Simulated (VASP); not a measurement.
```
CELL_PARAMETERS angstrom
      0.00000     2.31178     2.31178
      2.31178     0.00000     2.31178
      2.31178     2.31178     0.00000
ATOMIC_POSITIONS crystal
  Zr 0.00000 0.00000 0.00000
  N  0.50000 0.50000 0.50000
```

Method: optB86b-vdW, VASP's PBE PAW potentials (set 64) (plane waves; VASP). Settings: 520 eV cut-off, 14×14×14 Γ-centred mesh, first-order Methfessel-Paxton smearing of 0.10 eV, potentials Zr_sv N.

Problem. The job: ZrN (rock salt), 2 atoms, optB86b-vdW, static run, 520 eV, 14×14×14 Γ-centred mesh. Roughly how much core time does it take on a busy server core?

Solution. About 20 core-seconds (one run on a shared machine, a rough figure). It had 104 irreducible k-points, 12 bands, up to 678 plane waves and 13 electronic steps.

The compound is ZrN in the rock salt structure. This cell is one point of a volume scan, at 1.03 of the reference volume.
